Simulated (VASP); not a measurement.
Level of theory: PBE GGA, VASP's PBE PAW potentials (set 64) (plane waves; VASP).

VASP input:

KPOINTS:
```
Automatic mesh
0
gamma
1 1 1
```

### POSCAR
```
MnAs
1
    3.4822720000     0.0000000000     0.0000000000
   -1.7411360000     3.0157360000     0.0000000000
    0.0000000000     0.0000000000    11.7478850000
Mn As
4 4
Direct
  0.3333330000   0.6666670000   0.1250000000
  0.6666670000   0.3333330000   0.6250000000
  0.6666670000   0.3333330000   0.8750000000
  0.3333330000   0.6666670000   0.3750000000
  0.0000000000   0.0000000000   0.0000000000
  0.0000000000   0.0000000000   0.5000000000
  0.3333330000   0.6666670000   0.7500000000
  0.6666670000   0.3333330000   0.2500000000
```

### INCAR
```
GGA = PE
LREAL = .FALSE.   # projection in real space or not
LMAXMIX = 4   # l cut-off of mixed one-centre charges
ALGO = Normal
ISIF = 2
ISPIN = 2   # spin-polarised
LWAVE = .FALSE.
ISMEAR = 0   # Gaussian
ENCUT = 300   # plane-wave cut-off (eV)
PREC = Accurate
LASPH = .TRUE.
NELM = 100
SIGMA = 0.136
LCHARG = .FALSE.
MAGMOM = 4*4.0 4*0.0
SYSTEM = MnAs
LORBIT = 11   # lm-projected
EDIFF = 1E-6
```

POTCAR, in this order: Mn_pv As (PBE.64 set). Program: vasp_std.

The run wrote:

### OSZICAR
```
       N       E                     dE             d eps       ncg     rms          rms(c)
DAV:   1     0.704443630464E+03    0.70444E+03   -0.29291E+04   236   0.109E+03
DAV:   2     0.218739236854E+02   -0.68257E+03   -0.65650E+03   236   0.370E+02
DAV:   3    -0.348783238717E+02   -0.56752E+02   -0.49173E+02   256   0.111E+02
DAV:   4    -0.378632005988E+02   -0.29849E+01   -0.29455E+01   216   0.218E+01
DAV:   5    -0.379023513525E+02   -0.39151E-01   -0.39092E-01   256   0.276E+00    0.251E+01
DAV:   6    -0.518939268134E+02   -0.13992E+02   -0.10465E+02   229   0.492E+01    0.407E+01
DAV:   7    -0.367336354213E+02    0.15160E+02   -0.39643E+01   218   0.407E+01    0.766E+00
DAV:   8    -0.377821089714E+02   -0.10485E+01   -0.33202E+00   216   0.682E+00    0.461E+00
DAV:   9    -0.379008704576E+02   -0.11876E+00   -0.64574E-01   221   0.357E+00    0.213E+00
DAV:  10    -0.379302656057E+02   -0.29395E-01   -0.59080E-02   213   0.128E+00    0.102E+00
DAV:  11    -0.379379135101E+02   -0.76479E-02   -0.29288E-02   224   0.820E-01    0.351E-01
DAV:  12    -0.379400337489E+02   -0.21202E-02   -0.54605E-03   216   0.309E-01    0.169E-01
DAV:  13    -0.379407009836E+02   -0.66723E-03   -0.47469E-04   240   0.968E-02    0.867E-02
DAV:  14    -0.379410883558E+02   -0.38737E-03   -0.37088E-04   216   0.800E-02    0.305E-02
DAV:  15    -0.379411314825E+02   -0.43127E-04   -0.53760E-05   221   0.338E-02    0.180E-02
DAV:  16    -0.379411373585E+02   -0.58760E-05   -0.58450E-06   208   0.137E-02    0.856E-03
DAV:  17    -0.379411396126E+02   -0.22541E-05   -0.25306E-06   173   0.818E-03    0.252E-03
DAV:  18    -0.379411399218E+02   -0.30915E-06   -0.47900E-07   120   0.343E-03
   1 F= -.37941140E+02 E0= -.37932442E+02  d E =-.173952E-01  mag=    11.9814
```

### OUTCAR
```
------------------------ aborting loop because EDIFF is reached ----------------------------------------
  FORCE on cell =-STRESS in cart. coord.  units (eV):
  Direction    XX          YY          ZZ          XY          YZ          ZX
  --------------------------------------------------------------------------------------
  Total       11.3342369     11.3342368      1.9505639     -0.0000000     -0.0000000      0.0000000
  in kB      147.1930044    147.1930029     25.3311597     -0.0000000     -0.0000000      0.0000000
  external PRESSURE =     106.5723890 kB  Pullay stress =       0.0000000 kB
  volume of cell :      123.37
      direct lattice vectors                 reciprocal lattice vectors
     3.482272000  0.000000000  0.000000000     0.287168837  0.165797006  0.000000000
    -1.741136000  3.015736000  0.000000000     0.000000000  0.331594012  0.000000000
     0.000000000  0.000000000 11.747885000     0.000000000  0.000000000  0.085121705
 POSITION                                       TOTAL-FORCE (eV/Angst)
 -----------------------------------------------------------------------------------
     -0.00000      2.01049      1.46849        -0.000000      0.000000      0.305261
      1.74114      1.00524      7.34243         0.000000     -0.000000      0.305261
      1.74114      1.00524     10.27940         0.000000     -0.000000     -0.305261
     -0.00000      2.01049      4.40546        -0.000000      0.000000     -0.305261
      0.00000      0.00000      0.00000        -0.000000     -0.000000      0.000000
      0.00000      0.00000      5.87394        -0.000000     -0.000000      0.000000
     -0.00000      2.01049      8.81091         0.000000     -0.000000      0.000000
      1.74114      1.00524      2.93697         0.000000     -0.000000      0.000000
 -----------------------------------------------------------------------------------
    total drift:                               -0.000976      0.000768      0.000000
  FREE ENERGIE OF THE ION-ELECTRON SYSTEM (eV)
  ---------------------------------------------------
  free  energy   TOTEN  =       -37.9411399218 eV

  energy  without entropy=      -37.9237447569  energy(sigma->0) =      -37.93244234

 total charge

# of ion       s       p       d       tot
------------------------------------------
    1        0.303   6.101   5.514  11.918
    2        0.303   6.101   5.514  11.918
    3        0.303   6.101   5.514  11.918
    4        0.303   6.101   5.514  11.918
    5        1.115   1.635   0.112   2.863
    6        1.115   1.635   0.112   2.863
    7        1.112   1.629   0.114   2.854
    8        1.112   1.629   0.114   2.854
--------------------------------------------------
tot          5.667  30.931  22.507  59.105

 magnetization (x)

# of ion       s       p       d       tot
------------------------------------------
    1        0.031   0.051   1.998   2.080
    2        0.031   0.051   1.998   2.080
    3        0.031   0.051   1.998   2.080
    4        0.031   0.051   1.998   2.080
    5        0.020   0.477   0.013   0.509
    6        0.020   0.477   0.013   0.509
    7        0.024   0.439   0.008   0.471
    8        0.024   0.439   0.008   0.471
--------------------------------------------------
tot          0.213   2.037   8.032  10.282
```
(Selected blocks of OUTCAR.)

**OUTCAR**
```
 val. band max:        8.5760693502   @ k =   0.0000   0.0000   0.0000

 cond. band min:       8.9951692643   @ k =   0.0000   0.0000   0.0000


 Fermi energy:         8.7909643921

 spin component 1

 k-point     1 :       0.0000    0.0000    0.0000
  band No.  band energies     occupation
      1     -40.1036      1.00000
      2     -40.0943      1.00000
      3     -40.0619      1.00000
      4     -40.0521      1.00000
      5     -39.5771      1.00000
      6     -39.5770      1.00000
      7     -39.5763      1.00000
      8     -39.5763      1.00000
      9     -39.5727      1.00000
     10     -39.5727      1.00000
     11     -39.5722      1.00000
     12     -39.5722      1.00000
     13      -6.3385      1.00000
     14      -5.4936      1.00000
     15      -5.4419      1.00000
     16      -4.1007      1.00000
     17       0.9256      1.00000
     18       3.6115      1.00000
     19       3.7639      1.00000
     20       4.7042      1.00000
     21       4.7042      1.00000
     22       5.4901      1.00000
     23       5.4901      1.00000
     24       5.5306      1.00000
     25       5.5306      1.00000
     26       5.8470      1.00000
     27       6.4463      1.00000
     28       6.4463      1.00000
     29       6.8317      1.00000
     30       6.8317      1.00000
     31       6.8581      1.00000
     32       6.8582      1.00000
     33       7.1575      1.00000
     34       7.2324      1.00000
     35       7.2324      1.00000
     36       7.3614      1.00000
     37       7.3614      1.00000
     38       7.9782      1.00000
     39       8.0400      1.00000
     40       8.4779      0.99943
     41       8.5390      0.99561
     42       8.5390      0.99561
     43      10.7145      0.00000
     44      10.7145      0.00000
     45      10.8703      0.00000
     46      10.8703      0.00000
     47      12.2327      0.00000
     48      12.2327      0.00000
     49      12.5715      0.00000
...
```

At this cut-off the stress carries a Pulay error, which pulls relaxed volumes low. The moments were started parallel, and other spin orders were not tried in this run.

The structure was generated: MnAs was put into an ordered model structure, which need not be its known phase. The cell was not relaxed at this level. The k-mesh is coarse (spacing up to 2.08 per Å, 2π included), so the numbers may not be converged in it. The run is one of a series of settings (KPOINTS 1×1×1 Γ-centred mesh against the base run), some of them coarse on purpose.
